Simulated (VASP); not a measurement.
# PrSi2 (I4/mmm) in VASP: single point with PBEsol

Aim: the single point of PrSi2 with PBEsol.

Everything below comes from runs of VASP 6.6.1. Logs are shortened: lines on timing, memory, paths and dates and some standing lists are left out, and cuts for length are marked.

**1. The cell of the first run**

The structure is tetragonal, space group I4/mmm (No. 139). The conventional cell has a = 3.296 Å, b = 3.296 Å, c = 10.255 Å, α = 90.00°, β = 90.00°, γ = 90.00°. Pr (site symmetry 4/mmm) has 10 Si at 3.04 to 3.13 Å and 4 Pr at 3.30 Å within 4.0 Å. Within 3.3 Å of Si (site symmetry 4mm) lie 8 Si at 2.52 to 3.30 Å and 5 Pr at 3.04 to 3.13 Å.

**2. Single point, PBEsol, collinear spin, ferromagnetic start**

The input, INCAR:

```
PREC = Accurate ; ENCUT = 520
EDIFF = 1E-6 ; ISMEAR = 0
SIGMA = 0.05 ; LREAL = F
LASPH = T ; NELM = 150
ALGO = Normal ; ISIF = 2
LWAVE = F ; LCHARG = F
ISPIN = 2 ; MAGMOM = 2.41 0 0
LORBIT = 11 ; LMAXMIX = 6
GGA = PS ; NBANDS = 22
```

The input, KPOINTS:

```
regular mesh
0
Gamma
  14 14 14
```

The input, POSCAR:

```
PrSi2
1.0
   -1.6481363682      1.6481363682      5.1275488798
    1.6481363682     -1.6481363682      5.1275488798
    1.6481363682      1.6481363682     -5.1275488798
Pr Si
1 2
Direct
    0.0000000000      0.0000000000      0.0000000000
    0.2963859932      0.2963859932      0.0000000000
    0.7036140068      0.7036140068      0.0000000000
```

Potentials or basis: VASP PAW PBE potentials, release 64 (Pr, Si).

Run with:

```sh
cat potpaw_PBE.64/Pr/POTCAR potpaw_PBE.64/Si/POTCAR > POTCAR
mpirun -np 1 vasp_std > vasp.out
```

OUTCAR:

```text
PREC = Accurate
   ENCUT = 520
   EDIFF = 1E-6
   ISMEAR = 0
   LREAL = F
   LASPH = T
   NELM = 150
   ISIF = 2
   ISPIN = 2
   LORBIT = 11
   GGA = PS

 ion  position               nearest neighbor table
   1  0.000  0.000  0.000-   2 3.04   3 3.04   3 3.13   2 3.13   3 3.13   3 3.13   3 3.13   2 3.13
                             2 3.13   2 3.13
   2  0.296  0.296  0.000-   3 2.52   3 2.52   3 2.52   3 2.52   1 3.04   1 3.13   1 3.13   1 3.13
                             1 3.13
   3  0.704  0.704  0.000-   2 2.52   2 2.52   2 2.52   2 2.52   1 3.04   1 3.13   1 3.13   1 3.13
                             1 3.13

  LATTYP: Found a body centered tetragonal cell.
 ALAT       =     3.2962727364
 C/A-ratio  =     3.1111193095

  Lattice vectors:

 A1 = (  -1.6481363682,   1.6481363682,   5.1275488798)
 A2 = (   1.6481363682,  -1.6481363682,   5.1275488798)
 A3 = (   1.6481363682,   1.6481363682,  -5.1275488798)

Analysis of symmetry for initial positions (statically):
=====================================================================
 Subroutine PRICEL returns:
 Original cell was already a primitive cell.

 Routine SETGRP: Setting up the symmetry group for a
 body centered tetragonal supercell.

 Subroutine GETGRP returns: Found 16 space group operations
 (whereof 16 operations were pure point group operations)
 out of a pool of 16 trial point group operations.

The static configuration has the point symmetry D_4h.

Analysis of symmetry for dynamics (positions and initial velocities):
=====================================================================
 Subroutine PRICEL returns:
 Original cell was already a primitive cell.

 Routine SETGRP: Setting up the symmetry group for a
 body centered tetragonal supercell.

 Subroutine GETGRP returns: Found 16 space group operations
 (whereof 16 operations were pure point group operations)
 out of a pool of 16 trial point group operations.

The dynamic configuration has the point symmetry D_4h.

Analysis of structural, dynamic, and magnetic symmetry:
=====================================================================
 Subroutine PRICEL returns:
 Original cell was already a primitive cell.

 Routine SETGRP: Setting up the symmetry group for a
 body centered tetragonal supercell.

 Subroutine GETGRP returns: Found 16 space group operations
 (whereof 16 operations were pure point group operations)
 out of a pool of 16 trial point group operations.

The overall configuration has the point symmetry D_4h.

 Subroutine INISYM returns: Found 16 space group operations
 (whereof 16 operations are pure point group operations),
 and found     1 'primitive' translations

----------------------------------------------------------------------------------------

                                     Primitive cell

  volume of cell :      55.7129

  direct lattice vectors                    reciprocal lattice vectors
    -1.648136368  1.648136368  5.127548880     0.000000000  0.303372955  0.097512479
     1.648136368 -1.648136368  5.127548880     0.303372955  0.000000000  0.097512479
     1.648136368  1.648136368 -5.127548880     0.303372955  0.303372955  0.000000000

  length of vectors
     5.632447469  5.632447469  5.632447469     0.318659431  0.318659431  0.429034147

  position of ions in fractional coordinates (direct lattice)
     0.000000000  0.000000000  0.000000000
     0.296385993  0.296385993  0.000000000
     0.703614007  0.703614007  0.000000000

  ion indices of the primitive-cell ions
   primitive index   ion index
                 1           1
                 2           2
                 3           3

----------------------------------------------------------------------------------------

 KPOINTS: regular mesh

Automatic generation of k-mesh.
 Grid dimensions read from file:
 generate k-points for:   14   14   14

 Generating k-lattice:

  Cartesian coordinates                     Fractional coordinates (reciprocal lattice)
     0.000000000  0.021669497  0.006965177     0.071428571  0.000000000  0.000000000
     0.021669497  0.000000000  0.006965177     0.000000000  0.071428571  0.000000000
     0.021669497  0.021669497  0.000000000     0.000000000  0.000000000  0.071428571

  Length of vectors
     0.022761388  0.022761388  0.030645296

  Shift w.r.t. Gamma in fractional coordinates (k-lattice)
     0.000000000  0.000000000  0.000000000

 Subroutine IBZKPT returns following result:
 ===========================================

 Found    244 irreducible k-points:

 Following reciprocal coordinates:
            Coordinates               Weight
  0.000000  0.000000  0.000000      1.000000
  0.071429  0.000000 -0.000000      8.000000
  0.142857  0.000000  0.000000      8.000000
  0.214286  0.000000 -0.000000      8.000000
  0.285714  0.000000  0.000000      8.000000
  0.357143  0.000000 -0.000000      8.000000
[... 16 lines left out ...]
  0.214286  0.142857  0.000000     16.000000
  0.285714  0.142857 -0.000000     16.000000
 [... further k-points ...]
   k-points           NKPTS =    244   k-points in BZ     NKDIM =    244   number of bands    NBANDS=     22
   number of dos      NEDOS =    301   number of ions     NIONS =      3
   total plane-waves  NPLWV =  74088
   dimension x,y,z NGX =    42 NGY =   42 NGZ =   42
   dimension x,y,z NGXF=    84 NGYF=   84 NGZF=   84
   ions per type =               1   2
   NGX,Y,Z   is equivalent  to a cutoff of  12.40, 12.40, 12.40 a.u.
   NGXF,Y,Z  is equivalent  to a cutoff of  24.79, 24.79, 24.79 a.u.
 SYSTEM =  unknown system
   PREC   = accura    normal or accurate (medium, high low for compatibility)
   ISTART =      0    job   : 0-new  1-cont  2-samecut
   ICHARG =      2    charge: 1-file 2-atom 10-const
   ISPIN  =      2    spin polarized calculation?
   LNONCOLLINEAR =      F non collinear calculations
   LSORBIT =      F    spin-orbit coupling
   LASPH  =      T    aspherical Exc in radial PAW
   ENCUT  =  520.0 eV  38.22 Ry    6.18 a.u.  10.47 10.47 10.47*2*pi/ulx,y,z
   NELM   =    150;   NELMIN=  2; NELMDL= -5     # of ELM steps
   EDIFF  = 0.1E-05   stopping-criterion for ELM
   LREAL  =      F    real-space projection
   EDIFFG = 0.1E-04   stopping-criterion for IOM
   NSW    =      0    number of steps for IOM
   IBRION =     -1    ionic relax: 0-MD 1-quasi-New 2-CG
   NFREE  =      0    steps in history (QN), initial steepest desc. (CG)
   ISIF   =      2    stress and relaxation
   ISYM   =      2    0-nonsym 1-usesym 2-fastsym
   POTIM  = 0.5000    time-step for ionic-motion
   TEBEG  =    0.0;   TEEND  =   0.0 temperature during run
   PSTRESS=    0.0 pullay stress
   NELECT =      21.0000    total number of electrons
   NUPDOWN=      -1.0000    fix difference up-down
   EMIN   =  10.00;   EMAX   =-10.00  energy-range for DOS
   EFERMI =   0.00;   METHOD = LEGACY
   ISMEAR =     0;   SIGMA  =   0.05  broadening in eV -4-tet -1-fermi 0-gaus
   EFERMI_NEDOS =   21; number of points for ismear=-14 and -15
   IALGO  =     38    algorithm
   IMIX   =      4    mixing-type and parameters
     AMIX     =   0.40;   BMIX     =  1.00
     AMIX_MAG =   1.60;   BMIX_MAG =  1.00
  volume/ion in A,a.u.               =      18.57       125.32
  Fermi-wavevector in a.u.,A,eV,Ry     =   1.182576  2.234745 19.027572  1.398487
  Thomas-Fermi vector in A             =   2.318828
   LORBIT       =     11    0 simple, 1 ext, 2 COOP (PROOUT), +10 PAW based schemes
   GGA     = PS    functional components
   LHFCALC =     F    Hartree Fock is set to
   AEXX    =    0.0000 exact exchange contribution
   IVDW    =     0    specifies the selected vdW correction
   LEPSILON=     F    determine dielectric tensor
   LRPA    =     F    only Hartree local field effects (RPA)
 spin polarized calculation
 Gauss-broadening in eV      SIGMA  =   0.05
  energy-cutoff  :      520.00
  volume of cell :       55.71
 maximum number of plane-waves:      1520
 NGX is ok and might be reduce to    42
   NGX = 21   NGY = 21   NGZ = 21

 number of electron      20.9999999 magnetization       2.6433071

 Free energy of the ion-electron system (eV)
  ---------------------------------------------------
  ext. energy  EPLUGINS =         0.00000000
  ---------------------------------------------------
  free energy    TOTEN  =       -18.79238736 eV

  energy without entropy =      -18.78118663  energy(sigma->0) =      -18.78678699

 E-fermi :   8.7600     XC(G=0): -11.2436

 val. band max:        8.7587150864   @ k =  -0.1429   0.2143   0.1429
 cond. band min:       8.7610649094   @ k =  -0.4286   0.0714   0.0000
 fundamental gap:      0.0023498231
 Fermi energy:         8.7600083641

 spin component 1

 k-point     1 :       0.0000    0.0000    0.0000
  band No.  band energies     occupation
      1     -27.1498      1.00000
      2      -9.3611      1.00000
      3      -8.4017      1.00000
      4      -8.4017      1.00000
      5      -3.2243      1.00000
      6       4.8310      1.00000
[... 14 lines left out ...]
     21      14.8434      0.00000
     22      14.8436      0.00000
[... 552 lines left out ...]
  band No.  band energies     occupation
      1     -27.0067      1.00000
      2      -9.4589      1.00000
      3      -9.1846      1.00000
      4      -8.6417      1.00000
      5      -1.5895      1.00000
      6       3.0941      1.00000
[... 14 lines left out ...]
     21      13.6482      0.00000
     22      13.9461      0.00000

 [... further k-points ...]

 spin component 2

 k-point     1 :       0.0000    0.0000    0.0000
  band No.  band energies     occupation
      1     -26.0900      1.00000
      2      -8.6008      1.00000
      3      -7.4734      1.00000
      4      -7.4734      1.00000
      5      -3.1487      1.00000
      6       5.0265      1.00000
[... 14 lines left out ...]
     21      15.3136      0.00000
     22      15.3136      0.00000
[... 552 lines left out ...]
  band No.  band energies     occupation
      1     -25.9453      1.00000
      2      -8.5382      1.00000
      3      -8.4195      1.00000
      4      -7.7073      1.00000
      5      -1.4989      1.00000
      6       3.2047      1.00000
[... 14 lines left out ...]
     21      14.0372      0.00000
     22      14.2886      0.00000

 [... further k-points ...]
[... 5 lines left out ...]
  --------------------------------------------------------------------------------------
  -------------------------------------------------------------------------------------
  Total        0.0377433      0.0377433      0.0901039      0.0000000     -0.0000000     -0.0000000
  in kB        1.0854112      1.0854112      2.5911841      0.0000000     -0.0000000     -0.0000000
  external PRESSURE =       1.5873355 kB  Pullay stress =       0.0000000 kB

 VOLUME and BASIS-vectors are now :
 -----------------------------------------------------------------------------
  energy-cutoff  :      520.00
  volume of cell :       55.71
      direct lattice vectors                 reciprocal lattice vectors
    -1.648136368  1.648136368  5.127548880     0.000000000  0.303372955  0.097512479
     1.648136368 -1.648136368  5.127548880     0.303372955  0.000000000  0.097512479
     1.648136368  1.648136368 -5.127548880     0.303372955  0.303372955  0.000000000

 POSITION                                       TOTAL-FORCE (eV/Angst)
 -----------------------------------------------------------------------------------
      0.00000      0.00000      0.00000        -0.000000     -0.000000      0.000000
      0.00000      0.00000      3.03947        -0.000000     -0.000000     -0.001022
      0.00000      0.00000      7.21563         0.000000      0.000000      0.001022
 -----------------------------------------------------------------------------------
    total drift:                               -0.000000      0.000000     -0.000000

  FREE ENERGIE OF THE ION-ELECTRON SYSTEM (eV)
  ---------------------------------------------------
  free  energy   TOTEN  =       -18.7923873586 eV

  energy  without entropy=      -18.7811866288  energy(sigma->0) =      -18.78678699

 total charge

# of ion       s       p       d       f       tot
--------------------------------------------------
    1        1.956   5.295   0.696   2.093  10.040
    2        0.791   0.844   0.000   0.000   1.635
    3        0.791   0.844   0.000   0.000   1.635
--------------------------------------------------
tot          3.538   6.982   0.696   2.093  13.310

 magnetization (x)

# of ion       s       p       d       f       tot
--------------------------------------------------
    1       -0.001  -0.026   0.205   1.901   2.079
    2       -0.005  -0.001   0.000   0.000  -0.006
    3       -0.005  -0.001   0.000   0.000  -0.006
--------------------------------------------------
tot         -0.011  -0.028   0.205   1.901   2.067
```

It took 22 min on 1 thread of Intel Xeon 6975P-C (Granite Rapids), shared host; peak memory 0.67 GiB.

What came out:

```yaml
Free_energy: -18.7924 eV
Pressure: 0.2 GPa
Net_moment: 2.64 μB per cell
Site_moments: Pr +2.08; Si -0.01 μB
Valence_electrons_inside_the_program's_atomic_spheres: Pr 10.04; Si 1.64
```

Stress tensor (GPa, compression positive):
```
0.11 0.00 0.00
0.00 0.11 0.00
0.00 0.00 0.26
```

Caveat: the magnetic or orbital state may not be the lowest; the PAW data sets were made with another functional, which shifts forces and pressure a little; spin-orbit coupling is left out, which moves the levels of the heavy elements; semilocal functionals describe open f shells poorly, which spoils levels, moments and volumes. The state reached can hang on the start; a lower one may exist.
